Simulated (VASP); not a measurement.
# Ca3ZrN3 (Pm-3m) in VASP: further runs, part 2 of 2

VASP 6.6.1. The steps go on from the part before.

### Step 4. Relaxation of cell and atoms, PBE

This run uses another cell than the first one, of 19.17 Å³/atom, 1.083 times its volume.

Input file INCAR:

```
PREC = Normal
ENCUT = 520
EDIFF = 1E-4
ISMEAR = 0
SIGMA = 0.15
LREAL = F
LASPH = T
NELM = 60
ALGO = Fast
ISIF = 3
LWAVE = F
LCHARG = F
GGA = PE
IBRION = 2
NSW = 24
EDIFFG = -0.08
```

Input file KPOINTS:

```
regular mesh
0
Gamma
  3 3 3
```

Input file POSCAR:

```
Ca3ZrN3
1.0
    5.3552751300      0.0000000000      0.0000000000
   -2.6776375600      4.6378043000      0.0000000000
    0.0000000000      0.0000000000      5.4022965900
Ca Zr N
3 1 3
Direct
    0.5000000000      0.0000000000      0.5000000000
    0.0000000000      0.5000000000      0.5000000000
    0.5000000000      0.5000000000      0.5000000000
    0.0000000000      0.0000000000      0.0000000000
    0.3333333300      0.6666666700      0.0000000000
    0.6666666700      0.3333333300      0.0000000000
    0.0000000000      0.0000000000      0.5000000000
```

Potentials or basis: VASP PAW PBE potentials, release 64 (Ca_sv, Zr_sv, N).

Launch:

```
$ cat potpaw_PBE.64/Ca_sv/POTCAR potpaw_PBE.64/Zr_sv/POTCAR potpaw_PBE.64/N/POTCAR > POTCAR
$ mpirun -np 1 vasp_std > vasp.out
```

OUTCAR:

```text
PREC = Normal
   ENCUT = 520
   EDIFF = 1E-4
   ISMEAR = 0
   LREAL = F
   LASPH = T
   NELM = 60
   ISIF = 3
   GGA = PE
   IBRION = 2
   NSW = 24
   EDIFFG = -0.08

 ion  position               nearest neighbor table
   1  0.500  0.000  0.500-   3 2.68   3 2.68   2 2.68   2 2.68
   2  0.000  0.500  0.500-   1 2.68   1 2.68   3 2.68   3 2.68
   3  0.500  0.500  0.500-   1 2.68   1 2.68   2 2.68   2 2.68
   4  0.000  0.000  0.000-   7 2.70   7 2.70
   5  0.333  0.667  0.000-
   6  0.667  0.333  0.000-
   7  0.000  0.000  0.500-   4 2.70   4 2.70

  LATTYP: Found a hexagonal cell.
 ALAT       =     5.3552751300
 C/A-ratio  =     1.0087804004

  Lattice vectors:

 A1 = (   5.3552751300,   0.0000000000,   0.0000000000)
 A2 = (  -2.6776375600,   4.6378043000,   0.0000000000)
 A3 = (   0.0000000000,   0.0000000000,   5.4022965900)

Analysis of symmetry for initial positions (statically):
=====================================================================
 Subroutine PRICEL returns:
 Original cell was already a primitive cell.

 Routine SETGRP: Setting up the symmetry group for a
 hexagonal supercell.

 Subroutine GETGRP returns: Found 24 space group operations
 (whereof 24 operations were pure point group operations)
 out of a pool of 24 trial point group operations.

The static configuration has the point symmetry D_6h.

Analysis of symmetry for dynamics (positions and initial velocities):
=====================================================================
 Subroutine PRICEL returns:
 Original cell was already a primitive cell.

 Routine SETGRP: Setting up the symmetry group for a
 hexagonal supercell.

 Subroutine GETGRP returns: Found 24 space group operations
 (whereof 24 operations were pure point group operations)
 out of a pool of 24 trial point group operations.

The dynamic configuration has the point symmetry D_6h.

 Subroutine INISYM returns: Found 24 space group operations
 (whereof 24 operations are pure point group operations),
 and found     1 'primitive' translations

----------------------------------------------------------------------------------------

                                     Primitive cell

  volume of cell :     134.1753

  direct lattice vectors                    reciprocal lattice vectors
     5.355275130  0.000000000  0.000000000     0.186731769  0.107809637  0.000000000
    -2.677637560  4.637804300  0.000000000     0.000000000  0.215619275  0.000000000
     0.000000000  0.000000000  5.402296590     0.000000000  0.000000000  0.185106460

  length of vectors
     5.355275130  5.355275122  5.402296590     0.215619274  0.215619275  0.185106460

  position of ions in fractional coordinates (direct lattice)
     0.500000000  0.000000000  0.500000000
     0.000000000  0.500000000  0.500000000
     0.500000000  0.500000000  0.500000000
     0.000000000  0.000000000  0.000000000
     0.333333330  0.666666670  0.000000000
     0.666666670  0.333333330  0.000000000
     0.000000000  0.000000000  0.500000000

  ion indices of the primitive-cell ions
   primitive index   ion index
                 1           1
                 2           2
                 3           3
                 4           4
                 5           5
                 6           6
                 7           7

----------------------------------------------------------------------------------------

 KPOINTS: regular mesh

Automatic generation of k-mesh.
 Grid dimensions read from file:
 generate k-points for:    3    3    3

 Generating k-lattice:

  Cartesian coordinates                     Fractional coordinates (reciprocal lattice)
     0.062243923  0.035936546  0.000000000     0.333333333 -0.000000000  0.000000000
     0.000000000  0.071873092  0.000000000     0.000000000  0.333333333  0.000000000
     0.000000000  0.000000000  0.061702153     0.000000000  0.000000000  0.333333333

  Length of vectors
     0.071873091  0.071873092  0.061702153

  Shift w.r.t. Gamma in fractional coordinates (k-lattice)
     0.000000000  0.000000000  0.000000000

 Subroutine IBZKPT returns following result:
 ===========================================

 Found      6 irreducible k-points:

 Following reciprocal coordinates:
            Coordinates               Weight
  0.000000  0.000000  0.000000      1.000000
  0.333333  0.000000  0.000000      6.000000
  0.333333  0.333333  0.000000      2.000000
  0.000000  0.000000  0.333333      2.000000
  0.333333  0.000000  0.333333     12.000000
  0.333333  0.333333  0.333333      4.000000
   k-points           NKPTS =      6   k-points in BZ     NKDIM =      6   number of bands    NBANDS=     34
   number of dos      NEDOS =    301   number of ions     NIONS =      7
   total plane-waves  NPLWV =  27000
   dimension x,y,z NGX =    30 NGY =   30 NGZ =   30
   dimension x,y,z NGXF=    60 NGYF=   60 NGZF=   60
   ions per type =               3   1   3
   NGX,Y,Z   is equivalent  to a cutoff of   9.31,  9.31,  9.23 a.u.
   NGXF,Y,Z  is equivalent  to a cutoff of  18.63, 18.63, 18.46 a.u.
 SYSTEM =  unknown system
   PREC   = normal    normal or accurate (medium, high low for compatibility)
   ISTART =      0    job   : 0-new  1-cont  2-samecut
   ICHARG =      2    charge: 1-file 2-atom 10-const
   ISPIN  =      1    spin polarized calculation?
   LNONCOLLINEAR =      F non collinear calculations
   LSORBIT =      F    spin-orbit coupling
   LASPH  =      T    aspherical Exc in radial PAW
   ENCUT  =  520.0 eV  38.22 Ry    6.18 a.u.   9.96  9.96 10.04*2*pi/ulx,y,z
   NELM   =     60;   NELMIN=  2; NELMDL= -5     # of ELM steps
   EDIFF  = 0.1E-03   stopping-criterion for ELM
   LREAL  =      F    real-space projection
   EDIFFG = -.8E-01   stopping-criterion for IOM
   NSW    =     24    number of steps for IOM
   IBRION =      2    ionic relax: 0-MD 1-quasi-New 2-CG
   NFREE  =      1    steps in history (QN), initial steepest desc. (CG)
   ISIF   =      3    stress and relaxation
   ISYM   =      2    0-nonsym 1-usesym 2-fastsym
   POTIM  = 0.5000    time-step for ionic-motion
   TEBEG  =    0.0;   TEEND  =   0.0 temperature during run
   PSTRESS=    0.0 pullay stress
   NELECT =      57.0000    total number of electrons
   NUPDOWN=      -1.0000    fix difference up-down
   EMIN   =  10.00;   EMAX   =-10.00  energy-range for DOS
   EFERMI =   0.00;   METHOD = LEGACY
   ISMEAR =     0;   SIGMA  =   0.15  broadening in eV -4-tet -1-fermi 0-gaus
   EFERMI_NEDOS =   21; number of points for ismear=-14 and -15
   IALGO  =     68    algorithm
   IMIX   =      4    mixing-type and parameters
     AMIX     =   0.40;   BMIX     =  1.00
     AMIX_MAG =   1.60;   BMIX_MAG =  1.00
  volume/ion in A,a.u.               =      19.17       129.35
  Fermi-wavevector in a.u.,A,eV,Ry     =   1.230672  2.325632 20.606745  1.514553
  Thomas-Fermi vector in A             =   2.365511
   LORBIT       =      0    0 simple, 1 ext, 2 COOP (PROOUT), +10 PAW based schemes
   GGA     = PE    functional components
   LHFCALC =     F    Hartree Fock is set to
   AEXX    =    0.0000 exact exchange contribution
   IVDW    =     0    specifies the selected vdW correction
   LEPSILON=     F    determine dielectric tensor
   LRPA    =     F    only Hartree local field effects (RPA)
 conjugate gradient relaxation of ions
 non-spin polarized calculation
 RMM-DIIS sequential band-by-band and
 Gauss-broadening in eV      SIGMA  =   0.15
  energy-cutoff  :      520.00
  volume of cell :      134.18
 maximum number of plane-waves:      3630
   NGX = 19   NGY = 19   NGZ = 21

--------------------------------------- Ionic step        1  -------------------------------------------

 number of electron      57.0000036 magnetization

 Free energy of the ion-electron system (eV)
  ---------------------------------------------------
  ext. energy  EPLUGINS =         0.00000000
  ---------------------------------------------------
  free energy    TOTEN  =       -33.30515747 eV

  energy without entropy =      -33.25002541  energy(sigma->0) =      -33.27759144

 E-fermi :   4.1224     XC(G=0):  -9.8000

 val. band max:        4.0937569766   @ k =   0.0000   0.0000   0.0000
 cond. band min:       4.1567623901   @ k =   0.3333   0.0000   0.3333
 fundamental gap:      0.0630054134
 Fermi energy:         4.1224225496

 k-point     1 :       0.0000    0.0000    0.0000
  band No.  band energies     occupation
      1     -46.3917      2.00000
      2     -37.5250      2.00000
      3     -37.0109      2.00000
      4     -37.0109      2.00000
      5     -24.3428      2.00000
      6     -24.2220      2.00000
[... 413 lines left out ...]
  energy  without entropy=      -40.6746276252  energy(sigma->0) =      -40.69763187

--------------------------------------- Ionic step        6  -------------------------------------------

 number of electron      57.0000024 magnetization

 Free energy of the ion-electron system (eV)
  ---------------------------------------------------
  ext. energy  EPLUGINS =         0.00000000
  ---------------------------------------------------
  free energy    TOTEN  =       -41.03017506 eV

  energy without entropy =      -40.97340361  energy(sigma->0) =      -41.00178934

 E-fermi :   5.6746     XC(G=0): -10.2077

 val. band max:        5.6721319280   @ k =   0.3333   0.3333   0.0000
 cond. band min:       5.7180973481   @ k =   0.3333   0.0000   0.0000
 fundamental gap:      0.0459654201
 Fermi energy:         5.6745619493

 k-point     1 :       0.0000    0.0000    0.0000
  band No.  band energies     occupation
      1     -44.1699      2.00000
      2     -35.6915      2.00000
      3     -35.5009      2.00000
      4     -35.5009      2.00000
      5     -22.3478      2.00000
      6     -22.3478      2.00000
[... 245 lines left out ...]
  FREE ENERGIE OF THE ION-ELECTRON SYSTEM (eV)
  ---------------------------------------------------
  free  energy   TOTEN  =       -41.0301750622 eV

  energy  without entropy=      -40.9734036088  energy(sigma->0) =      -41.00178934

 reached required accuracy - stopping structural energy minimisation
```

Wall time 76 s (1 thread of Intel Xeon 6975P-C (Granite Rapids), shared host); peak memory 0.18 GiB.

Results:

| Item | Value |
| --- | --- |
| Free energy | -41.0302 eV |
| Relaxed volume | 17.11 Å³/atom |
| Relaxed cell | a = 5.936 Å, b = 5.936 Å, c = 3.924 Å, α = 90.00°, β = 90.00°, γ = 120.00° |
| Space group after relaxing (to 0.05 Å) | P6/mmm (No. 191) |
| Energy gained by relaxing | 1103.6 meV/atom |
| Ionic steps | 6 |
| Pressure after relaxing | 0.3 GPa |
| Band gap on the k mesh | none (metal or under the smearing width) |

The path:
| step | energy change (eV) | largest force (eV/Å) | pressure (GPa) | volume (Å³) |
| --- | --- | --- | --- | --- |
| 1 | 0.0000 | 0.0000 | -14.77 | 134.18 |
| 2 | -6.6233 | 0.0000 | 1.38 | 100.93 |
| 3 | -6.7971 | 0.0000 | 8.27 | 97.25 |
| 4 | -7.3955 | 0.0000 | 8.82 | 104.15 |
| 5 | -7.4155 | 0.0000 | 10.04 | 107.65 |
| 6 | -7.7250 | 0.0000 | 0.26 | 119.76 |

Final structure:
```xyz
7
Lattice="5.9363 0.0000 0.0000 -2.9681 5.1410 0.0000 0.0000 0.0000 3.9242" Properties=species:S:1:pos:R:3 pbc="T T T"
Ca    0.0000    5.1410    1.9621
Ca   -1.4841    2.5705    1.9621
Ca    1.4841    2.5705    1.9621
Zr   -2.9681    5.1410    3.9242
N     0.0000    3.4273    3.9242
N     2.9681    1.7137    0.0000
N    -2.9681    5.1410    1.9621
```

Levels at points of the mesh, in eV from the Fermi level:
| k point | band 26 | band 27 | band 28 | band 29 | band 30 | band 31 | band 32 | band 33 |
| --- | --- | --- | --- | --- | --- | --- | --- | --- |
| (0.00, 0.00, 0.00) | -1.61 | -1.32 | -1.32 | -0.87 | -0.13 | -0.13 | -0.05 | 0.58 |

Caveat: the k mesh is coarse (spacing up to 0.45 Å⁻¹), so the values aren't converged; the relaxation stopped at a loose force limit of 0.08 eV/Å, so its end isn't a converged minimum.

### Step 5. Relaxation of cell and atoms, PBE

This run uses another cell than the first one, of 17.30 Å³/atom, 0.978 times its volume.

INCAR is that of step 4.

KPOINTS is that of step 4.

Input file POSCAR:

```
Ca3ZrN3
1.0
    4.9475615700      0.0000000000      0.0000000000
    0.0000000000      4.9475615700      0.0000000000
    0.0000000000      0.0000000000      4.9475615700
Ca Zr N
3 1 3
Direct
    0.0000000000      0.5000000000      0.5000000000
    0.5000000000      0.0000000000      0.5000000000
    0.5000000000      0.5000000000      0.0000000000
    0.0000000000      0.0000000000      0.0000000000
    0.5000000000      0.0000000000      0.0000000000
    0.0000000000      0.5000000000      0.0000000000
    0.0000000000      0.0000000000      0.5000000000
```

Potentials or basis: VASP PAW PBE potentials, release 64 (Ca_sv, Zr_sv, N).

Launch:

```
$ cat potpaw_PBE.64/Ca_sv/POTCAR potpaw_PBE.64/Zr_sv/POTCAR potpaw_PBE.64/N/POTCAR > POTCAR
$ mpirun -np 1 vasp_std > vasp.out
```

OUTCAR:

```text
PREC = Normal
   ENCUT = 520
   EDIFF = 1E-4
   ISMEAR = 0
   LREAL = F
   LASPH = T
   NELM = 60
   ISIF = 3
   GGA = PE
   IBRION = 2
   NSW = 24
   EDIFFG = -0.08

 ion  position               nearest neighbor table
   1  0.000  0.500  0.500-   6 2.47   7 2.47   6 2.47   7 2.47   4 3.50   4 3.50   4 3.50   4 3.50

   2  0.500  0.000  0.500-   5 2.47   7 2.47   5 2.47   7 2.47   4 3.50   4 3.50   4 3.50   4 3.50

   3  0.500  0.500  0.000-   5 2.47   6 2.47   5 2.47   6 2.47   4 3.50   4 3.50   4 3.50   4 3.50

   4  0.000  0.000  0.000-   5 2.47   6 2.47   7 2.47   7 2.47   6 2.47   5 2.47   1 3.50   2 3.50
                             1 3.50   1 3.50   3 3.50   2 3.50   1 3.50   2 3.50   3 3.50   3 3.50
   5  0.500  0.000  0.000-   2 2.47   3 2.47   4 2.47   2 2.47   3 2.47   4 2.47
   6  0.000  0.500  0.000-   1 2.47   3 2.47   4 2.47   1 2.47   4 2.47   3 2.47
[... 185 lines left out ...]
  Total       -6.5524152     -6.5524152     -6.5524152      0.0000000     -0.0000000      0.0000000
  in kB      -86.6838856    -86.6838856    -86.6838856      0.0000000     -0.0000000      0.0000000
  external PRESSURE =     -86.6838856 kB  Pullay stress =       0.0000000 kB
[... 69 lines left out ...]
--------------------------------------- Ionic step        3  -------------------------------------------

 number of electron      57.0000036 magnetization

 Free energy of the ion-electron system (eV)
  ---------------------------------------------------
  ext. energy  EPLUGINS =         0.00000000
  ---------------------------------------------------
  free energy    TOTEN  =       -46.23722710 eV

  energy without entropy =      -46.19075378  energy(sigma->0) =      -46.21399044

 E-fermi :   5.3357     XC(G=0): -10.5186

 val. band max:        4.7894445836   @ k =   0.0000   0.0000   0.0000
 cond. band min:       5.3511175706   @ k =   0.3333   0.3333   0.0000
 fundamental gap:      0.5616729871
 Fermi energy:         5.3356510936

 k-point     1 :       0.0000    0.0000    0.0000
  band No.  band energies     occupation
      1     -43.8917      2.00000
      2     -34.1977      2.00000
      3     -34.1002      2.00000
      4     -34.1002      2.00000
      5     -21.8787      2.00000
      6     -21.8787      2.00000
[... 171 lines left out ...]
  FREE ENERGIE OF THE ION-ELECTRON SYSTEM (eV)
  ---------------------------------------------------
  free  energy   TOTEN  =       -46.2372270997 eV

  energy  without entropy=      -46.1907537823  energy(sigma->0) =      -46.21399044

 reached required accuracy - stopping structural energy minimisation
```

OSZICAR:

```text
N       E                     dE             d eps       ncg     rms          rms(c)
DAV:   1     0.610471295388E+03    0.61047E+03   -0.29434E+04   272   0.166E+03
DAV:   2     0.420328325192E+01   -0.60627E+03   -0.59724E+03   308   0.473E+02
DAV:   3    -0.542726622179E+02   -0.58476E+02   -0.58204E+02   408   0.124E+02
[... 36 lines left out ...]
RMM:   5    -0.462363935389E+02   -0.12787E-02   -0.27761E-02   374   0.869E-01    0.212E-01
RMM:   6    -0.462368511711E+02   -0.45763E-03   -0.90263E-03   382   0.454E-01    0.125E-01
RMM:   7    -0.462370794787E+02   -0.22831E-03   -0.33314E-03   317   0.268E-01    0.506E-02
RMM:   8    -0.462371587966E+02   -0.79318E-04   -0.14547E-03   295   0.171E-01    0.225E-02
RMM:   9    -0.462372270997E+02   -0.68303E-04   -0.65294E-04   246   0.119E-01
   3 F= -.46237227E+02 E0= -.46213990E+02  d E =-.293177E+00
```

Wall time 23 s (1 thread of Intel Xeon 6975P-C (Granite Rapids), shared host); peak memory 0.16 GiB.

Results:

```
Free energy                            : -46.2372 eV
Relaxed volume                         : 15.85 Å³/atom
Relaxed cell                           : a = 4.805 Å, b = 4.805 Å, c = 4.805 Å, α = 90.00°, β = 90.00°, γ = 90.00°
Space group after relaxing (to 0.05 Å) : Pm-3m (No. 221)
Energy gained by relaxing              : 41.9 meV/atom
Ionic steps                            : 3
Pressure after relaxing                : 0.0 GPa
Band gap on the k mesh                 : none (metal or under the smearing width)
```

Step by step:
| step | energy change (eV) | largest force (eV/Å) | pressure (GPa) | volume (Å³) |
| --- | --- | --- | --- | --- |
| 1 | 0.0000 | 0.0000 | -8.67 | 121.11 |
| 2 | -0.1918 | 0.0000 | 6.11 | 105.43 |
| 3 | -0.2932 | 0.0000 | -0.04 | 110.92 |

Final structure:
```
Ca Zr N
1.0
     4.80472    0.00000    0.00000
     0.00000    4.80472    0.00000
     0.00000    0.00000    4.80472
Ca Zr N
3 1 3
Cartesian
  0.0000 2.4024 2.4024
  2.4024 0.0000 2.4024
  2.4024 2.4024 0.0000
  0.0000 0.0000 0.0000
  2.4024 0.0000 0.0000
  0.0000 2.4024 0.0000
  0.0000 0.0000 2.4024
```

Caveat: the k mesh is coarse (spacing up to 0.42 Å⁻¹), so the values aren't converged; the relaxation stopped at a loose force limit of 0.08 eV/Å, so its end isn't a converged minimum.
